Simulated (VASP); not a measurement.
# ZnCd5O6 (P1) in VASP: a series of runs, part 2 of 2

VASP 6.6.1. The steps go on from the part before.

### 3 Single point, PBEsol

This run uses another cell than the first one, of 15.29 Å³/atom.

Input file INCAR:

```
SYSTEM = ZnCd5O6
PREC = Accurate ; ENCUT = 700
EDIFF = 1E-6 ; ISMEAR = -1
SIGMA = 0.05 ; LREAL = Auto
LASPH = .True. ; NELM = 120
ALGO = Normal ; ISIF = 2
LWAVE = .False. ; LCHARG = .True.
GGA = PS ; LELF = .True.
LVHAR = .True. ; NBANDS = 486
ISYM = -1 ; GGA_COMPAT = .False.
KPAR = 1
```

Input file KPOINTS:

```
explicit points
1
Reciprocal
  0.25000000   0.25000000   0.25000000 1
```

Input file POSCAR:

```
ZnCd5O6
1.0
   10.6686640000      0.0000000000      0.0000000000
    0.0000000000     12.3191120000      0.0000000000
    0.0000000000      0.0000000000     11.1689900000
Cd Zn O
40 8 48
Direct
    0.1691050000      0.0819870000      0.2454320000
    0.1645850000      0.0833830000      0.7462550000
    0.0039590000      0.3320030000      0.2458340000
    0.0000610000      0.3361210000      0.7460170000
    0.4985390000      0.0832810000      0.2498010000
    0.5024660000      0.0837300000      0.7440320000
    0.3335320000      0.3342030000      0.2480840000
    0.3323860000      0.3324790000      0.7452370000
    0.0025660000      0.8325830000      0.2479130000
    0.0010030000      0.8329510000      0.7488000000
    0.8329880000      0.0859750000      0.2460790000
    0.8365620000      0.0822220000      0.7498780000
    0.6627830000      0.3344320000      0.7453870000
    0.4992880000      0.5822080000      0.2431370000
    0.5010640000      0.5829280000      0.7487760000
    0.3293700000      0.8324600000      0.2452980000
    0.3331150000      0.8340940000      0.7420720000
    0.8351530000      0.5851850000      0.2475020000
    0.6683600000      0.8316050000      0.2445970000
    0.6663850000      0.8334780000      0.7506390000
    0.9988770000      0.1674880000      0.4985200000
    0.9976130000      0.1657970000      0.0017520000
    0.3309220000      0.1700050000      0.4969060000
    0.3338870000      0.1658910000      0.9963460000
    0.1656330000      0.4209090000      0.4959510000
    0.1678750000      0.4175310000      0.9955800000
    0.9977340000      0.6673100000      0.5001340000
    0.6666180000      0.1655880000      0.4956330000
    0.6622060000      0.1644020000      0.9980450000
    0.4995390000      0.4204200000      0.4937670000
    0.5028180000      0.4180440000      0.9968990000
    0.3336850000      0.6654610000      0.4963810000
    0.1662460000      0.9163290000      0.9963750000
    0.8321320000      0.4164990000      0.4969650000
    0.8304680000      0.4152370000      0.9964470000
    0.6643290000      0.6632990000      0.9988700000
    0.5046710000      0.9166510000      0.4963030000
    0.4966140000      0.9147060000      0.9944210000
    0.8346180000      0.9184100000      0.4999520000
    0.8347290000      0.9185920000      0.9991220000
    0.1668750000      0.5841140000      0.2469040000
    0.1682030000      0.5850430000      0.7421410000
    0.6665290000      0.3346520000      0.2483340000
    0.8339960000      0.5841980000      0.7483240000
    0.0010100000      0.6676370000      0.9963310000
    0.3314380000      0.6651270000      0.9985750000
    0.1664830000      0.9188280000      0.4963810000
    0.6705170000      0.6694660000      0.4974970000
    0.9990590000      0.1681990000      0.1918190000
    0.0005760000      0.1659370000      0.6920470000
    0.3347360000      0.1655260000      0.1909920000
    0.3317920000      0.1652910000      0.6881070000
    0.1686120000      0.4152630000      0.1929670000
    0.1702940000      0.4202810000      0.6872540000
    0.9981090000      0.6657970000      0.1911690000
    0.9983600000      0.6682960000      0.6912330000
    0.6706690000      0.1674270000      0.1888730000
    0.6657550000      0.1636090000      0.6878770000
    0.4990570000      0.4181650000      0.1922400000
    0.5029150000      0.4165630000      0.6877120000
    0.3320160000      0.6675030000      0.1930280000
    0.3276420000      0.6647030000      0.6913830000
    0.1677550000      0.9174650000      0.1940440000
    0.1668030000      0.9174550000      0.6904890000
    0.8327150000      0.4169610000      0.1912770000
    0.8335720000      0.4175820000      0.6926140000
    0.6667610000      0.6646370000      0.1906830000
    0.6703290000      0.6664830000      0.6905440000
    0.4992190000      0.9178380000      0.1918740000
    0.5006980000      0.9175150000      0.6899870000
    0.8329930000      0.9170120000      0.1904730000
    0.8332210000      0.9152310000      0.6875660000
    0.1682990000      0.0822050000      0.4433370000
    0.1676390000      0.0829230000      0.9413260000
    0.0012960000      0.3346900000      0.4408370000
    0.0006440000      0.3314010000      0.9415550000
    0.5014110000      0.0837830000      0.4392070000
    0.4994190000      0.0852970000      0.9406700000
    0.3304920000      0.3326590000      0.4433080000
    0.3312370000      0.3323950000      0.9421220000
    0.1648110000      0.5854400000      0.4431570000
    0.1668040000      0.5826740000      0.9395890000
    0.0003480000      0.8349380000      0.4439770000
    0.9995560000      0.8361960000      0.9412030000
    0.8367470000      0.0830980000      0.4398810000
    0.8336460000      0.0816910000      0.9397300000
    0.6650240000      0.3353640000      0.4435330000
    0.6664960000      0.3333600000      0.9419920000
    0.4993830000      0.5826720000      0.4408410000
    0.4992660000      0.5799720000      0.9387010000
    0.3354750000      0.8351850000      0.4414480000
    0.3335170000      0.8324950000      0.9442190000
    0.8311930000      0.5864550000      0.4420990000
    0.8321400000      0.5827970000      0.9411590000
    0.6670370000      0.8348800000      0.4383350000
    0.6651650000      0.8325260000      0.9419760000
```

Potentials or basis: VASP PAW PBE potentials, release 64 (Cd, Zn, O).

The run is started by

```console
$ cat potpaw_PBE.64/Cd/POTCAR potpaw_PBE.64/Zn/POTCAR potpaw_PBE.64/O/POTCAR > POTCAR
$ mpirun -np 4 vasp_std > vasp.out
```

Wall time 14 min (4 MPI ranks of Intel Xeon Platinum 8488C (Sapphire Rapids), shared host); peak memory 0.82 GiB.

The run converged. Its results:

- Free energy: -406.9061 eV
- Pressure: 3.0 GPa
- Largest force: 2.260 eV/Å
- Band gap on the k mesh: 0.93 eV

Forces in eV/Å, atoms in the order of the input:
```
Cd  -0.257  0.330  0.353
Cd   0.288 -0.045  0.107
Cd  -0.510  0.421  0.143
Cd   0.321 -0.061  0.090
Cd   0.436  0.076 -0.438
Cd  -0.497  0.011  0.224
Cd   0.193 -0.330  0.073
Cd   0.247  0.065  0.121
Cd  -0.239  0.099  0.148
Cd  -0.064  0.119 -0.216
Cd   0.116 -0.410  0.177
Cd  -0.360 -0.028 -0.453
Cd   0.574 -0.474  0.143
Cd   0.041  0.356  0.441
Cd  -0.145  0.172 -0.641
Cd   0.575  0.204  0.326
Cd   0.017 -0.211  0.345
Cd  -0.328 -0.454  0.116
Cd  -0.298  0.115 -0.046
Cd   0.130 -0.052 -0.299
Cd   0.316  0.028 -0.147
Cd   0.250 -0.015 -0.533
Cd   0.366 -0.589 -0.176
Cd  -0.156  0.113  0.063
Cd   0.022 -0.233 -0.224
Cd  -0.277  0.001  0.165
Cd   0.047  0.145 -0.235
Cd   0.242  0.172 -0.245
Cd   0.535  0.291 -0.199
Cd  -0.214 -0.489  0.052
Cd  -0.447 -0.624  0.155
Cd  -0.010  0.398 -0.067
Cd   0.135  0.016  0.200
Cd   0.129  0.265 -0.031
Cd   0.480  0.062  0.058
Cd   0.138  0.357 -0.280
Cd  -0.440  0.120 -0.072
Cd   0.414  0.414  0.346
Cd  -0.137 -0.128 -0.593
Cd  -0.406 -0.401 -0.138
Zn  -0.057 -0.065  0.105
Zn  -0.150 -0.063  0.313
Zn   0.128 -0.009  0.069
Zn   0.048 -0.029  0.079
Zn   0.002 -0.099  0.007
Zn  -0.146  0.085 -0.050
Zn   0.083 -0.084  0.106
Zn  -0.061 -0.074  0.104
O    0.421 -0.391  0.275
O   -0.151  0.493 -0.008
O   -0.129  0.375 -0.001
O    0.173  0.057  0.446
O   -0.070  1.966  0.169
O   -0.344  1.386  0.916
O    1.831 -0.538 -1.212
O    0.072 -1.801  1.182
O   -0.681  1.672  0.799
O    0.623  0.447  0.283
O    1.468 -1.212  0.312
O   -0.681  0.177  0.107
O   -1.382 -1.149 -1.203
O   -0.840 -0.698  0.526
O   -0.373 -0.039 -0.477
O   -0.112 -0.089 -1.441
O   -1.194 -0.816  0.621
O   -0.194  1.538  0.387
O   -0.039  0.068  0.100
O    1.033 -0.755 -0.937
O    0.047 -0.263 -0.137
O    0.009 -0.227  0.167
O    0.321  0.047  0.337
O   -0.001  0.065  0.789
O   -0.335 -1.512  0.185
O   -0.293  0.028  0.049
O   -0.196 -0.070  0.060
O   -0.055  0.150 -0.014
O   -0.326  0.070  0.487
O   -0.145 -0.585 -0.298
O    0.218  0.515 -0.189
O    0.483  0.146 -0.186
O   -0.021  0.241 -1.819
O   -0.032  1.831 -0.469
O    1.490  0.657  0.197
O    0.001 -1.854  0.569
O   -0.319  0.113 -0.013
O   -0.232  0.368  0.324
O    0.100 -0.351 -1.654
O   -0.132 -0.381 -0.307
O    1.418  1.370  0.125
O   -1.462  1.276  0.774
O   -1.425  0.566  0.493
O   -0.379 -1.902 -0.108
O   -1.366  0.526  0.435
O    1.476  0.844 -1.034
O    0.418 -1.757  0.527
O    0.237 -0.070  0.324
```

Stress tensor (GPa, compression positive):
```
 3.05  0.06  0.07
 0.06  3.05 -0.09
 0.07 -0.09  2.86
```

Levels at points of the mesh, in eV from the valence-band top:
| k point | band 429 | band 430 | band 431 | band 432 | band 433 | band 434 | band 435 | band 436 |
| --- | --- | --- | --- | --- | --- | --- | --- | --- |
| (0.25, 0.25, 0.25) | -0.24 | -0.19 | -0.08 | 0.00 | 0.93 | 1.84 | 2.01 | 2.07 |

Caveat: the PAW data sets were made with another functional, which shifts forces and pressure a little; a shifted mesh leaves out Γ, where band edges can lie. A k mesh can miss the band edges.
